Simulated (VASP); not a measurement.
VASP ran on this input.

**KPOINTS**
```
Automatic mesh
0
Gamma
10 10 9
0 0 0
```

### POSCAR
```
MoP
1
    3.2347600000     0.0000000000     0.0000000000
   -1.6173800000     2.8013840000     0.0000000000
    0.0000000000     0.0000000000     3.1822800000
Mo P
1 1
Direct
  0.0000000000   0.0000000000   0.0000000000
  0.3333330000   0.6666670000   0.5000000000
```

INCAR:
```
SYSTEM = MoP
PREC = Accurate
ENCUT = 180
EDIFF = 1E-6
NELM = 100
ALGO = Normal
LREAL = .FALSE.
LASPH = .TRUE.
ISMEAR = 1
SIGMA = 0.1
GGA = PE
LMAXMIX = 4
LWAVE = .FALSE.
LCHARG = .FALSE.
ISIF = 3
IBRION = 2
NSW = 40
EDIFFG = -0.01
```

POTCAR, in this order: Mo_sv P (PBE.64 set). Program: vasp_std.

What VASP printed:

### standard output
```
...
DAV:   7    -0.183213677433E+02   -0.12913E-05   -0.18070E-06  2045   0.114E-02    0.596E-03
DAV:   8    -0.183213678131E+02   -0.69802E-07   -0.48844E-08   930   0.184E-03
   5 F= -.18321368E+02 E0= -.18321339E+02  d E =-.121902E+01
 ZBRENT: interpolating
 bond charge predicted
       N       E                     dE             d eps       ncg     rms          rms(c)
DAV:   1    -0.183228934664E+02   -0.15257E-02   -0.45391E-02  2015   0.266E+00    0.602E-01
DAV:   2    -0.183213403718E+02    0.15531E-02   -0.60537E-03  1990   0.800E-01    0.801E-02
DAV:   3    -0.183212573175E+02    0.83054E-04   -0.15501E-04  1980   0.108E-01    0.482E-02
DAV:   4    -0.183212495311E+02    0.77864E-05   -0.83205E-05  2085   0.815E-02    0.381E-02
DAV:   5    -0.183212564080E+02   -0.68769E-05   -0.16864E-06  1538   0.133E-02    0.155E-02
DAV:   6    -0.183212597717E+02   -0.33638E-05   -0.83703E-07  1031   0.741E-03    0.104E-03
DAV:   7    -0.183212599106E+02   -0.13881E-06   -0.81137E-08   910   0.225E-03
   6 F= -.18321260E+02 E0= -.18321228E+02  d E =-.121891E+01
 ZBRENT: accuracy reached
 bond charge predicted
       N       E                     dE             d eps       ncg     rms          rms(c)
DAV:   1    -0.184608772245E+02   -0.13962E+00   -0.65469E+00  1820   0.278E+01    0.214E+00
DAV:   2    -0.183477650792E+02    0.11311E+00   -0.16501E-01  1870   0.362E+00    0.105E+00
DAV:   3    -0.183156481819E+02    0.32117E-01   -0.97365E-02  2090   0.280E+00    0.383E-01
DAV:   4    -0.183155083295E+02    0.13985E-03   -0.32717E-03  1890   0.500E-01    0.103E-01
DAV:   5    -0.183154515363E+02    0.56793E-04   -0.19424E-04  2165   0.126E-01    0.396E-02
DAV:   6    -0.183154630493E+02   -0.11513E-04   -0.10074E-05  1975   0.279E-02    0.163E-02
DAV:   7    -0.183154645704E+02   -0.15211E-05   -0.42645E-06  1872   0.192E-02    0.165E-03
DAV:   8    -0.183154645960E+02   -0.25600E-07   -0.77505E-08   915   0.257E-03
   7 F= -.18315465E+02 E0= -.18315428E+02  d E =0.579531E-02
 trial-energy change:    0.005795  1 .order    0.006059   -0.054277    0.066395
 bond charge predicted
       N       E                     dE             d eps       ncg     rms          rms(c)
DAV:   1    -0.183765334287E+02   -0.61069E-01   -0.19614E+00  1820   0.152E+01    0.118E+00
DAV:   2    -0.183431694552E+02    0.33364E-01   -0.51183E-02  1895   0.204E+00    0.574E-01
DAV:   3    -0.183335378603E+02    0.96316E-02   -0.28630E-02  2110   0.149E+00    0.172E-01
DAV:   4    -0.183335202826E+02    0.17578E-04   -0.74221E-04  1885   0.226E-01    0.645E-02
DAV:   5    -0.183334840778E+02    0.36205E-04   -0.48547E-05  2195   0.600E-02    0.178E-02
DAV:   6    -0.183334802178E+02    0.38600E-05   -0.13088E-06  1369   0.109E-02    0.573E-03
DAV:   7    -0.183334786426E+02    0.15752E-05   -0.17133E-07   935   0.371E-03    0.606E-04
DAV:   8    -0.183334785792E+02    0.63329E-07   -0.11245E-08   910   0.968E-04
   8 F= -.18333479E+02 E0= -.18333301E+02  d E =-.122187E-01
 bond charge predicted
       N       E                     dE             d eps       ncg     rms          rms(c)
DAV:   1    -0.183435327338E+02   -0.10054E-01   -0.33894E-01  2020   0.725E+00    0.161E+00
DAV:   2    -0.183321262513E+02    0.11406E-01   -0.46868E-02  1990   0.220E+00    0.221E-01
DAV:   3    -0.183314098062E+02    0.71645E-03   -0.12596E-03  1965   0.292E-01    0.126E-01
DAV:   4    -0.183312309141E+02    0.17889E-03   -0.63938E-04  2105   0.225E-01    0.102E-01
DAV:   5    -0.183312279546E+02    0.29595E-05   -0.13941E-05  2185   0.373E-02    0.461E-02
DAV:   6    -0.183312192346E+02    0.87200E-05   -0.76170E-06  1950   0.203E-02    0.133E-03
DAV:   7    -0.183312190378E+02    0.19681E-06   -0.14180E-07  1000   0.305E-03
   9 F= -.18331219E+02 E0= -.18331055E+02  d E =0.225954E-02
 trial-energy change:    0.002260  1 .order    0.002248   -0.001321    0.005816
 bond charge predicted
       N       E                     dE             d eps       ncg     rms          rms(c)
DAV:   1    -0.183417206906E+02   -0.10501E-01   -0.22531E-01  2020   0.590E+00    0.133E+00
DAV:   2    -0.183340799896E+02    0.76407E-02   -0.29964E-02  1995   0.178E+00    0.180E-01
DAV:   3    -0.183336394817E+02    0.44051E-03   -0.79723E-04  2010   0.241E-01    0.108E-01
DAV:   4    -0.183335690900E+02    0.70392E-04   -0.41622E-04  2105   0.183E-01    0.865E-02
DAV:   5    -0.183335893285E+02   -0.20239E-04   -0.86216E-06  2170   0.292E-02    0.355E-02
DAV:   6    -0.183335976051E+02   -0.82766E-05   -0.45619E-06  1970   0.157E-02    0.126E-03
DAV:   7    -0.183335978203E+02   -0.21518E-06   -0.85295E-08   955   0.243E-03
  10 F= -.18333598E+02 E0= -.18333423E+02  d E =-.119241E-03
 reached required accuracy - stopping structural energy minimisation
```

File OUTCAR:
```
------------------------ aborting loop because EDIFF is reached ----------------------------------------
  FORCE on cell =-STRESS in cart. coord.  units (eV):
  Direction    XX          YY          ZZ          XY          YZ          ZX
  --------------------------------------------------------------------------------------
  Total        0.0031778      0.0031778     -0.0037537      0.0000000      0.0000000      0.0000000
  in kB        0.2057535      0.2057534     -0.2430442      0.0000000      0.0000000      0.0000000
  external PRESSURE =       0.0561542 kB  Pullay stress =       0.0000000 kB
  volume of cell :       24.74
      direct lattice vectors                 reciprocal lattice vectors
     3.054481090 -0.000000000  0.000000000     0.327387851  0.189017484  0.000000000
    -1.527240545  2.645257940 -0.000000000     0.000000000  0.378034968 -0.000000000
    -0.000000000  0.000000000  3.062524049    -0.000000000  0.000000000  0.326528048
  FREE ENERGIE OF THE ION-ELECTRON SYSTEM (eV)
  ---------------------------------------------------
  free  energy   TOTEN  =       -18.3335978203 eV

  energy  without entropy=      -18.3330723801  energy(sigma->0) =      -18.33342267

 reached required accuracy - stopping structural energy minimisation
```
(Selected blocks of OUTCAR.)

Question: Read input and log: which fault does this run have?
A. the mesh has unequal divisions along equivalent axes and breaks the lattice's symmetry
B. LSORBIT needs the non-collinear program vasp_ncl
C. one atom is typed twice, on or next to the same site
D. ENCUT is too low for a cell relaxation, so Pulay stress biases the volume

Answer: D, ENCUT is too low for a cell relaxation, so Pulay stress biases the volume. The run ends without an error. Against the sound run, the energy per atom (σ→0) drops by 0.331 eV/atom; the pressure goes up by 0.02 GPa; the volume decreases by 15 %.

To mend it, set ENCUT = 400.

The mended run (PBE GGA, plane waves, VASP's PBE PAW potentials (set 64)) converges, and its OSZICAR ends with
```
   3 F= -.17671249E+02 E0= -.17671309E+02  d E =-.722112E-03
```

The structure comes from a computed database's MoP entry (P-6m2); how it stands against other phases isn't given here. The electron count is odd and the run is not spin-polarised, which forces a metal.
